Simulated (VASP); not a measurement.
A VASP 6.6.1 single-point calculation on SrZrO₃

INCAR

```
EDIFF = 1E-7
ISMEAR = -1
NELM = 82
ENCUT = 520
ISIF = 2
LWAVE = .FALSE.
SIGMA = 0.02
PREC = Accurate
NSW = 0
LREAL = .FALSE.
IMIX = 1
NBANDS = 44
GGA = PE
LASPH = .TRUE.
IBRION = -1
LCHARG = .FALSE.
AMIX = 0.4
```

KPOINTS

```
KPOINTS created by Atomic Simulation Environment
0
Monkhorst-Pack
6 6 6
0 0 0
```

POSCAR

```
Sr Zr O
 1.0000000000000000
     4.1476675948706001   -0.0000000000000000    0.0000000000000000
    -0.0000000000000000    4.1476675948706001    0.0000000000000000
     0.0000000000000000    0.0000000000000000    4.1476675948706001
 Sr  Zr  O
   1   1   3
Cartesian
  0.0000000000000000 -0.0000000000000000 -0.0000000000000000
  2.0738337974353001  2.0738337974353001  2.0738337974353001
  2.0738337974353001  2.0738337974353001  0.0000000000000000
  2.0738337974353001 -0.0000000000000000  2.0738337974353001
 -0.0000000000000000  2.0738337974353001  2.0738337974353001
```

The recommended PBE PAW datasets give the neutral cell 40 valence electrons.

Command

```
mpirun -np 1 vasp_std
```

OSZICAR

```
N       E                     dE             d eps       ncg     rms          rms(c)
DAV:   1     0.271095018412E+03    0.27110E+03   -0.20661E+04   880   0.908E+02
DAV:   2    -0.312564835689E+02   -0.30235E+03   -0.28889E+03  1012   0.263E+02
DAV:   3    -0.484572906543E+02   -0.17201E+02   -0.16993E+02  1384   0.521E+01
DAV:   4    -0.487499802874E+02   -0.29269E+00   -0.29165E+00  1104   0.594E+00
DAV:   5    -0.487533344113E+02   -0.33541E-02   -0.33537E-02  1088   0.620E-01    0.312E+01
DAV:   6    -0.415086643793E+02    0.72447E+01   -0.16571E+01  1008   0.231E+01    0.149E+01
DAV:   7    -0.413670352063E+02    0.14163E+00   -0.13557E+00  1056   0.557E+00    0.106E+01
DAV:   8    -0.413361562170E+02    0.30879E-01   -0.77817E-02  1124   0.159E+00    0.580E+00
DAV:   9    -0.413323561468E+02    0.38001E-02   -0.15242E-02  1292   0.673E-01    0.335E+00
DAV:  10    -0.413326353882E+02   -0.27924E-03   -0.29030E-03  1116   0.369E-01    0.196E+00
...
DAV:  17    -0.413345485486E+02   -0.20382E-04   -0.54951E-06  1052   0.134E-02    0.518E-02
DAV:  18    -0.413345583837E+02   -0.98351E-05   -0.24204E-06   988   0.852E-03    0.311E-02
DAV:  19    -0.413345631254E+02   -0.47417E-05   -0.10774E-06  1000   0.551E-03    0.186E-02
DAV:  20    -0.413345654125E+02   -0.22871E-05   -0.47737E-07   988   0.358E-03    0.112E-02
DAV:  21    -0.413345665199E+02   -0.11075E-05   -0.21604E-07   932   0.236E-03    0.675E-03
DAV:  22    -0.413345670612E+02   -0.54125E-06   -0.10250E-07   868   0.163E-03    0.410E-03
DAV:  23    -0.413345673252E+02   -0.26396E-06   -0.45858E-08   812   0.108E-03    0.249E-03
DAV:  24    -0.413345674566E+02   -0.13148E-06   -0.22670E-08   736   0.769E-04    0.152E-03
DAV:  25    -0.413345675208E+02   -0.64163E-07   -0.10122E-08   664   0.503E-04
   1 F= -.41334568E+02 E0= -.41334568E+02  d E =-.195434E-11
```

From OUTCAR

```
k-points           NKPTS =     10   k-points in BZ     NKDIM =     10   number of bands    NBANDS=     44

   NELECT =      40.0000    total number of electrons

   dimension x,y,z NGX =    32 NGY =   32 NGZ =   32
   dimension x,y,z NGXF=    64 NGYF=   64 NGZF=   64

  energy-cutoff  :      520.00
  volume of cell :       71.35
      direct lattice vectors                 reciprocal lattice vectors
     4.147667595  0.000000000  0.000000000     0.241099359  0.000000000  0.000000000
     0.000000000  4.147667595  0.000000000     0.000000000  0.241099359  0.000000000
     0.000000000  0.000000000  4.147667595     0.000000000  0.000000000  0.241099359

 k-points in reciprocal lattice and weights: KPOINTS created by Atomic Simulation Env
   0.08333333  0.08333333  0.08333333       0.037
   0.25000000  0.08333333  0.08333333       0.111
   0.41666667  0.08333333  0.08333333       0.111
   0.25000000  0.25000000  0.08333333       0.111
   0.41666667  0.25000000  0.08333333       0.222
   0.41666667  0.41666667  0.08333333       0.111
   0.25000000  0.25000000  0.25000000       0.037
   0.41666667  0.25000000  0.25000000       0.111
   ...

 E-fermi :   4.1685

 k-point     1 :       0.0833    0.0833    0.0833
  band No.  band energies     occupation
      1     -43.1039      2.00000
      2     -29.7304      2.00000
      3     -21.3219      2.00000
      4     -21.3218      2.00000
      5     -21.3212      2.00000
      6     -12.8197      2.00000
      7     -12.3914      2.00000
      8     -12.3914      2.00000
      9     -11.6527      2.00000
     10     -11.6527      2.00000
     11     -11.5811      2.00000
     12       1.7104      2.00000
     13       1.9237      2.00000
     14       1.9237      2.00000
     15       2.4864      2.00000
     16       2.4864      2.00000
     17       2.8277      2.00000
     18       3.1498      2.00000
     19       3.2386      2.00000
     20       3.2386      2.00000
     21       7.4235      0.00000
     22       7.4509      0.00000
     23       7.4509      0.00000
     24       8.7785      0.00000
     25       9.0335      0.00000
     26       9.0335      0.00000
     27      11.7902      0.00000
     28      11.8715      0.00000
     29      11.8715      0.00000
     30      11.9661      0.00000
     31      11.9661      0.00000
     32      17.8862      0.00000
     33      18.2148      0.00000
     34      18.2148      0.00000
     35      20.2922      0.00000
     36      21.5685      0.00000
     37      21.5685      0.00000
     38      22.7053      0.00000
     39      23.6786      0.00000
     40      23.7549      0.00000
     41      23.7549      0.00000
     42      24.8666      0.00000
     43      26.3661      0.00000
     44      26.3661      0.00000

 ...

  Total        1.3960976      1.3960976      1.3960976      0.0000000     -0.0000000     -0.0000000
  in kB       31.3483393     31.3483393     31.3483393      0.0000000     -0.0000000     -0.0000000
  external PRESSURE =      31.3483393 kB  Pullay stress =       0.0000000 kB

 POSITION                                       TOTAL-FORCE (eV/Angst)
 -----------------------------------------------------------------------------------
      0.00000      0.00000      0.00000         0.000000      0.000000      0.000000
      2.07383      2.07383      2.07383         0.000000      0.000000      0.000000
      2.07383      2.07383      0.00000         0.000000      0.000000      0.000000
      2.07383      0.00000      2.07383         0.000000      0.000000      0.000000
      0.00000      2.07383      2.07383         0.000000      0.000000      0.000000
 -----------------------------------------------------------------------------------
    total drift:                                0.000000     -0.000000     -0.000000

  FREE ENERGIE OF THE ION-ELECTRON SYSTEM (eV)
  ---------------------------------------------------
  free  energy   TOTEN  =       -41.3345675208 eV

  energy  without entropy=      -41.3345675208  energy(sigma->0) =      -41.33456752
```

It converged. Results: gap between bands v and c on the k mesh 3.73 eV; least direct gap on the k mesh 4.18 eV; pressure 3.1 GPa. Band v is the last that the valence electrons fill when counted band by band, and c is the next.

The shifted mesh misses Γ, so a band edge there is missed.

On sound settings PBE gives a gap of 3.35 eV on its mesh and a pressure of 3.1 GPa for the intended cell.

The run took about 40 s on one core of a shared host (Intel Xeon Platinum 8488C) and held 0.19 GiB at most.
